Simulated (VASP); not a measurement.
# SnSeS in VASP: notebook

Runs on SnSeS. Level: PBE+D3(BJ). Tasks: single point.

Program: VASP 6.6.1. These are calculated values, not measurements. Logs are shortened: lines on timing, memory, paths and dates and some standing lists are left out, and cuts for length are marked.

**1. Starting point**

The cell holds a slab with vacuum, 3 atoms: a = 3.670 Å, b = 3.670 Å, c = 32.000 Å, α = 90.00°, β = 90.00°, γ = 120.00°.

The cell was built by a generator and needn't be a form met in nature.

**2. Single point, PBE+D3(BJ)**

The input, INCAR:

```
SYSTEM = SnSeS
ALGO = Fast ; DIPOL = 0.5 0.5 0.500
EDIFF = 1E-6 ; ENCUT = 520
GGA = PE ; IDIPOL = 3
ISIF = 2 ; ISMEAR = 0
IVDW = 12 ; LASPH = .True.
LCHARG = .True. ; LDIPOL = .True.
LELF = .True. ; LREAL = .False.
LVACPOTAV = .True. ; LVHAR = .True.
LWAVE = .False. ; NBANDS = 20
NELM = 100 ; PREC = Accurate
SIGMA = 0.01
```

The input, KPOINTS:

```
k-points
0
Gamma
  12 12 1
  0 0 0
```

The input, POSCAR:

```
SnSeS
1.0
    3.6699544060      0.0000000000      0.0000000000
   -1.8349772030      3.1782737463      0.0000000000
    0.0000000000      0.0000000000     32.0000000000
Sn S Se
1 1 1
Direct
    0.0000000000      0.0000000000      0.5016761035
    0.3333333333      0.6666666667      0.5512550524
    0.3333333333      0.6666666667      0.4470688441
```

Potentials or basis: VASP PAW PBE potentials, release 64 (Sn_d, S, Se).

Launch:

```bash
cat potpaw_PBE.64/Sn_d/POTCAR potpaw_PBE.64/S/POTCAR potpaw_PBE.64/Se/POTCAR > POTCAR
mpirun -np 1 vasp_std > vasp.out
```

OUTCAR:

```text
SYSTEM = SnSeS
   EDIFF = 1E-6
   ENCUT = 520
   GGA = PE
   ISIF = 2
   ISMEAR = 0
   IVDW = 12
   LASPH = .True.
   LREAL = .False.
   NELM = 100
   PREC = Accurate
 IVDW          = 12

 ion  position               nearest neighbor table
   1  0.000  0.000  0.502-   2 2.65   2 2.65   2 2.65   3 2.75   3 2.75   3 2.75
   2  0.333  0.667  0.551-   1 2.65   1 2.65   1 2.65
   3  0.333  0.667  0.447-   1 2.75   1 2.75   1 2.75

  LATTYP: Found a hexagonal cell.
 ALAT       =     3.6699544060
 C/A-ratio  =     8.7194543746

  Lattice vectors:

 A1 = (   3.6699544060,   0.0000000000,   0.0000000000)
 A2 = (  -1.8349772030,   3.1782737463,   0.0000000000)
 A3 = (   0.0000000000,   0.0000000000,  32.0000000000)

Analysis of symmetry for initial positions (statically):
=====================================================================
 Subroutine PRICEL returns:
 Original cell was already a primitive cell.

 Routine SETGRP: Setting up the symmetry group for a
 hexagonal supercell.

 Subroutine GETGRP returns: Found  6 space group operations
 (whereof  6 operations were pure point group operations)
 out of a pool of 24 trial point group operations.

The static configuration has the point symmetry C_3v.

Analysis of symmetry for dynamics (positions and initial velocities):
=====================================================================
 Subroutine PRICEL returns:
 Original cell was already a primitive cell.

 Routine SETGRP: Setting up the symmetry group for a
 hexagonal supercell.

 Subroutine GETGRP returns: Found  6 space group operations
 (whereof  6 operations were pure point group operations)
 out of a pool of 24 trial point group operations.

The dynamic configuration has the point symmetry C_3v.

 Subroutine INISYM returns: Found  6 space group operations
 (whereof  6 operations are pure point group operations),
 and found     1 'primitive' translations

----------------------------------------------------------------------------------------

                                     Primitive cell

  volume of cell :     373.2518

  direct lattice vectors                    reciprocal lattice vectors
     3.669954406  0.000000000  0.000000000     0.272482949  0.157318104  0.000000000
    -1.834977203  3.178273746  0.000000000     0.000000000  0.314636208  0.000000000
     0.000000000  0.000000000 32.000000000     0.000000000  0.000000000  0.031250000

  length of vectors
     3.669954406  3.669954406 32.000000000     0.314636208  0.314636208  0.031250000

  position of ions in fractional coordinates (direct lattice)
     0.000000000  0.000000000  0.501676104
     0.333333333  0.666666667  0.551255052
     0.333333333  0.666666667  0.447068844

  ion indices of the primitive-cell ions
   primitive index   ion index
                 1           1
                 2           2
                 3           3

----------------------------------------------------------------------------------------

 KPOINTS: k-points

Automatic generation of k-mesh.
 Grid dimensions read from file:
 generate k-points for:   12   12    1

 Generating k-lattice:

  Cartesian coordinates                     Fractional coordinates (reciprocal lattice)
     0.022706912  0.013109842  0.000000000     0.083333333  0.000000000  0.000000000
     0.000000000  0.026219684  0.000000000     0.000000000  0.083333333  0.000000000
     0.000000000  0.000000000  0.031250000     0.000000000  0.000000000  1.000000000

  Length of vectors
     0.026219684  0.026219684  0.031250000

  Shift w.r.t. Gamma in fractional coordinates (k-lattice)
     0.000000000  0.000000000  0.000000000

 Subroutine IBZKPT returns following result:
 ===========================================

 Found     19 irreducible k-points:

 Following reciprocal coordinates:
            Coordinates               Weight
  0.000000  0.000000  0.000000      1.000000
  0.083333  0.000000  0.000000      6.000000
  0.166667  0.000000  0.000000      6.000000
  0.250000  0.000000  0.000000      6.000000
  0.333333 -0.000000  0.000000      6.000000
  0.416667 -0.000000  0.000000      6.000000
[... 11 lines left out ...]
  0.333333  0.250000  0.000000     12.000000
  0.333333  0.333333  0.000000      2.000000
   k-points           NKPTS =     19   k-points in BZ     NKDIM =     19   number of bands    NBANDS=     20
   number of dos      NEDOS =    301   number of ions     NIONS =      3
   total plane-waves  NPLWV = 188160
   dimension x,y,z NGX =    28 NGY =   28 NGZ =  240
   dimension x,y,z NGXF=    56 NGYF=   56 NGZF=  480
   ions per type =               1   1   1
   NGX,Y,Z   is equivalent  to a cutoff of  12.68, 12.68, 12.47 a.u.
   NGXF,Y,Z  is equivalent  to a cutoff of  25.37, 25.37, 24.94 a.u.
 SYSTEM =  SnSeS
   PREC   = accura    normal or accurate (medium, high low for compatibility)
   ISTART =      0    job   : 0-new  1-cont  2-samecut
   ICHARG =      2    charge: 1-file 2-atom 10-const
   ISPIN  =      1    spin polarized calculation?
   LNONCOLLINEAR =      F non collinear calculations
   LSORBIT =      F    spin-orbit coupling
   LASPH  =      T    aspherical Exc in radial PAW
   ENCUT  =  520.0 eV  38.22 Ry    6.18 a.u.   6.82  6.82 59.50*2*pi/ulx,y,z
   NELM   =    100;   NELMIN=  2; NELMDL= -5     # of ELM steps
   EDIFF  = 0.1E-05   stopping-criterion for ELM
   LREAL  =      F    real-space projection
   EDIFFG = 0.1E-04   stopping-criterion for IOM
   NSW    =      0    number of steps for IOM
   IBRION =     -1    ionic relax: 0-MD 1-quasi-New 2-CG
   NFREE  =      0    steps in history (QN), initial steepest desc. (CG)
   ISIF   =      2    stress and relaxation
   ISYM   =      2    0-nonsym 1-usesym 2-fastsym
   POTIM  = 0.5000    time-step for ionic-motion
   TEBEG  =    0.0;   TEEND  =   0.0 temperature during run
   PSTRESS=    0.0 pullay stress
   NELECT =      26.0000    total number of electrons
   NUPDOWN=      -1.0000    fix difference up-down
   EMIN   =  10.00;   EMAX   =-10.00  energy-range for DOS
   EFERMI =   0.00;   METHOD = LEGACY
   ISMEAR =     0;   SIGMA  =   0.01  broadening in eV -4-tet -1-fermi 0-gaus
   EFERMI_NEDOS =   21; number of points for ismear=-14 and -15
   IALGO  =     68    algorithm
   IMIX   =      4    mixing-type and parameters
     AMIX     =   0.40;   BMIX     =  1.00
     AMIX_MAG =   1.60;   BMIX_MAG =  1.00
  volume/ion in A,a.u.               =     124.42       839.61
  Fermi-wavevector in a.u.,A,eV,Ry     =   0.673595  1.272909  6.173368  0.453730
  Thomas-Fermi vector in A             =   1.750061
   LORBIT       =      0    0 simple, 1 ext, 2 COOP (PROOUT), +10 PAW based schemes
   GGA     = PE    functional components
   LHFCALC =     F    Hartree Fock is set to
   AEXX    =    0.0000 exact exchange contribution
   IVDW    =    12    specifies the selected vdW correction
   LEPSILON=     F    determine dielectric tensor
   LRPA    =     F    only Hartree local field effects (RPA)
 non-spin polarized calculation
 RMM-DIIS sequential band-by-band and
 Gauss-broadening in eV      SIGMA  =   0.01
  energy-cutoff  :      520.00
  volume of cell :      373.25
 maximum number of plane-waves:     10090
 NGX is ok and might be reduce to    28
   NGX = 13   NGY = 13   NGZ =119

 number of electron      26.0000011 magnetization

 dipolmoment           0.000000      0.000000      0.022008 electrons x Angstroem

 Free energy of the ion-electron system (eV)
  ---------------------------------------------------
  ext. energy  EPLUGINS =         0.00000000
  ---------------------------------------------------
  free energy    TOTEN  =       -11.67776389 eV

  energy without entropy =      -11.67776389  energy(sigma->0) =      -11.67776389

 E-fermi :  -3.5878     XC(G=0):  -2.2346

 val. band max:       -3.6314348560   @ k =   0.0000   0.0000   0.0000
 cond. band min:      -3.4760739359   @ k =   0.5000   0.0000   0.0000
 fundamental gap:      0.1553609201
 Fermi energy:        -3.5877839612

 k-point     1 :       0.0000    0.0000    0.0000
  band No.  band energies     occupation
      1     -25.4993      2.00000
      2     -25.4993      2.00000
      3     -25.4098      2.00000
      4     -25.3982      2.00000
      5     -25.3982      2.00000
      6     -17.7365      2.00000
[... 12 lines left out ...]
     19       1.9056      0.00000
     20       2.0852      0.00000

 k-point     2 :       0.0833    0.0000    0.0000
  band No.  band energies     occupation
      1     -25.5006      2.00000
      2     -25.4946      2.00000
      3     -25.4072      2.00000
      4     -25.4024      2.00000
      5     -25.3990      2.00000
      6     -17.6628      2.00000
[... 12 lines left out ...]
     19       2.0017      0.00000
     20       2.1879      0.00000

 k-point     3 :       0.1667    0.0000    0.0000
  band No.  band energies     occupation
      1     -25.5047      2.00000
      2     -25.4818      2.00000
      3     -25.4139      2.00000
      4     -25.4010      2.00000
      5     -25.3994      2.00000
      6     -17.4485      2.00000
[... 12 lines left out ...]
     19       2.2472      0.00000
     20       2.4800      0.00000

 k-point     4 :       0.2500    0.0000    0.0000
  band No.  band energies     occupation
      1     -25.5108      2.00000
      2     -25.4643      2.00000
      3     -25.4292      2.00000
      4     -25.4039      2.00000
      5     -25.3884      2.00000
      6     -17.1171      2.00000
[... 12 lines left out ...]
     19       2.6205      0.00000
     20       2.9662      0.00000

 k-point     5 :       0.3333   -0.0000    0.0000
  band No.  band energies     occupation
      1     -25.5174      2.00000
      2     -25.4467      2.00000
      3     -25.4444      2.00000
      4     -25.4067      2.00000
      5     -25.3770      2.00000
      6     -16.7220      2.00000
[... 12 lines left out ...]
     19       3.1424      0.00000
     20       3.6579      0.00000

 k-point     6 :       0.4167   -0.0000    0.0000
  band No.  band energies     occupation
      1     -25.5225      2.00000
      2     -25.4553      2.00000
      3     -25.4337      2.00000
      4     -25.4087      2.00000
      5     -25.3686      2.00000
      6     -16.3697      2.00000
[... 12 lines left out ...]
     19       3.4749      0.00000
     20       4.6107      0.00000

 k-point     7 :       0.5000    0.0000    0.0000
  band No.  band energies     occupation
      1     -25.5244      2.00000
      2     -25.4593      2.00000
      3     -25.4290      2.00000
      4     -25.4095      2.00000
      5     -25.3655      2.00000
      6     -16.2207      2.00000
[... 12 lines left out ...]
     19       3.7915      0.00000
     20       4.9028      0.00000
[... 162 lines left out ...]
 k-point    15 :       0.3333    0.1667    0.0000
  band No.  band energies     occupation
      1     -25.5073      2.00000
      2     -25.4530      2.00000
      3     -25.4442      2.00000
      4     -25.4158      2.00000
      5     -25.3678      2.00000
      6     -16.2464      2.00000
[... 12 lines left out ...]
     19       3.8349      0.00000
     20       4.7124      0.00000

 k-point    16 :       0.4167    0.1667    0.0000
  band No.  band energies     occupation
      1     -25.5077      2.00000
      2     -25.4558      2.00000
      3     -25.4405      2.00000
      4     -25.4171      2.00000
      5     -25.3659      2.00000
      6     -16.1136      2.00000
[... 12 lines left out ...]
     19       4.0207      0.00000
     20       5.0353      0.00000

 k-point    17 :       0.2500    0.2500    0.0000
  band No.  band energies     occupation
      1     -25.4991      2.00000
      2     -25.4521      2.00000
      3     -25.4501      2.00000
      4     -25.4185      2.00000
      5     -25.3684      2.00000
      6     -16.2548      2.00000
[... 12 lines left out ...]
     19       3.9089      0.00000
     20       4.4338      0.00000

 k-point    18 :       0.3333    0.2500    0.0000
  band No.  band energies     occupation
      1     -25.4937      2.00000
      2     -25.4529      2.00000
      3     -25.4511      2.00000
      4     -25.4227      2.00000
      5     -25.3663      2.00000
      6     -16.0505      2.00000
[... 12 lines left out ...]
     19       4.4740      0.00000
     20       5.0599      0.00000

 k-point    19 :       0.3333    0.3333    0.0000
  band No.  band energies     occupation
      1     -25.4851      2.00000
      2     -25.4575      2.00000
      3     -25.4514      2.00000
      4     -25.4261      2.00000
      5     -25.3662      2.00000
      6     -15.9754      2.00000
[... 12 lines left out ...]
     19       4.7302      0.00000
     20       4.7976      0.00000

------------------------ aborting loop because EDIFF is reached ----------------------------------------

 Edisp (eV)   -0.73356

 E8    (eV) :    -0.3313

  FORCE on cell =-STRESS in cart. coord.  units (eV):
  Direction    XX          YY          ZZ          XY          YZ          ZX
  --------------------------------------------------------------------------------------
  -------------------------------------------------------------------------------------
  Total      -0.00291    -0.00291    -0.02450    -0.00000     0.00000     0.00000
  in kB      -0.01250    -0.01250    -0.10516    -0.00000     0.00000     0.00000
  external pressure =       -0.04 kB  Pullay stress =        0.00 kB

 VOLUME and BASIS-vectors are now :
 -----------------------------------------------------------------------------
  energy-cutoff  :      520.00
  volume of cell :      373.25
      direct lattice vectors                 reciprocal lattice vectors
     3.669954406  0.000000000  0.000000000     0.272482949  0.157318104  0.000000000
    -1.834977203  3.178273746  0.000000000     0.000000000  0.314636208  0.000000000
     0.000000000  0.000000000 32.000000000     0.000000000  0.000000000  0.031250000

 POSITION                                       TOTAL-FORCE (eV/Angst)
 -----------------------------------------------------------------------------------
      0.00000      0.00000     16.05364         0.000000     -0.000000      0.012654
     -0.00000      2.11885     17.64016        -0.000000      0.000000     -0.008053
     -0.00000      2.11885     14.30620        -0.000000     -0.000000     -0.004601
 -----------------------------------------------------------------------------------
    total drift:                                0.000000      0.000000      0.001161

  FREE ENERGIE OF THE ION-ELECTRON SYSTEM (eV)
  ---------------------------------------------------
  free  energy   TOTEN  =       -12.4113251649 eV

  energy  without entropy=      -12.4113251649  energy(sigma->0) =      -12.41132516

 vacuum level on the upper side and lower side of the slab         2.267         1.927
```

It took 4.7 min on 1 thread of Intel Xeon Platinum 8488C (Sapphire Rapids), shared host; peak memory 0.56 GiB.

Results:

* Free energy: -12.4113 eV
* Largest force: 0.013 eV/Å
* Band gap on the k mesh: 0.16 eV, indirect (least direct gap 0.61 eV)
* Dispersion energy per atom: -0.245 eV
* Ionisation potential of the upper face: 5.90 eV

Forces in eV/Å, atoms in the order of the input:
```
Sn   0.000  0.000  0.013
S    0.000  0.000 -0.008
Se   0.000  0.000 -0.005
```

Caveat: spin-orbit coupling is left out, which moves the levels of the heavy elements.

**3. Single point, PBE+D3(BJ)**

This run uses another cell than the first one, of 97.90 Å³/atom, 0.787 times its volume.

The input, INCAR:

```
ALGO = Fast
DIPOL = 0.5 0.5 0.500
EDIFF = 1E-6
ENCUT = 520
GGA = PE
IDIPOL = 3
ISIF = 2
ISMEAR = 0
IVDW = 12
LASPH = T
LCHARG = F
LDIPOL = T
LREAL = F
LWAVE = F
NBANDS = 20
NELM = 100
PREC = Accurate
SIGMA = 0.1
```

The input, KPOINTS:

```
k-points
0
Gamma
  6 6 1
```

The input, POSCAR:

```
SnSeS
1.0
    3.2553898400      0.0000000000      0.0000000000
   -1.6276949200      2.8192503007      0.0000000000
    0.0000000000      0.0000000000     32.0000000000
Sn S Se
1 1 1
Direct
    0.0000000000      0.0000000000      0.5000000000
    0.3333333333      0.6666666667      0.5477536082
    0.3333333333      0.6666666667      0.4522463918
```

Potentials or basis: VASP PAW PBE potentials, release 64 (Sn_d, S, Se).

Launch:

```bash
cat potpaw_PBE.64/Sn_d/POTCAR potpaw_PBE.64/S/POTCAR potpaw_PBE.64/Se/POTCAR > POTCAR
mpirun -np 1 vasp_std > vasp.out
```

It took 99 s on 1 thread of Intel Xeon Platinum 8488C (Sapphire Rapids), shared host; peak memory 0.37 GiB.

It converged, with:

- Free energy: -10.0904 eV
- Largest force: 5.996 eV/Å
- Band gap on the k mesh: 0.20 eV, indirect (least direct gap 1.36 eV)
- Dispersion energy per atom: -0.324 eV

Forces on the atoms (eV/Å):
```
Sn   0.000  0.000  2.860
S    0.000  0.000  3.137
Se   0.000  0.000 -5.996
```

Levels at points of the mesh, in eV from the valence-band top:
```csv
k point,band 10,band 11,band 12,band 13,band 14,band 15,band 16,band 17
"(0.00, 0.00, 0.00)",-1.10,-1.10,0.00,0.00,1.77,4.09,4.75,4.87
"(0.50, 0.00, 0.00)",-5.34,-3.56,-1.19,-1.16,0.20,1.85,4.06,6.04
```

Caveat: spin-orbit coupling is left out, which moves the levels of the heavy elements.
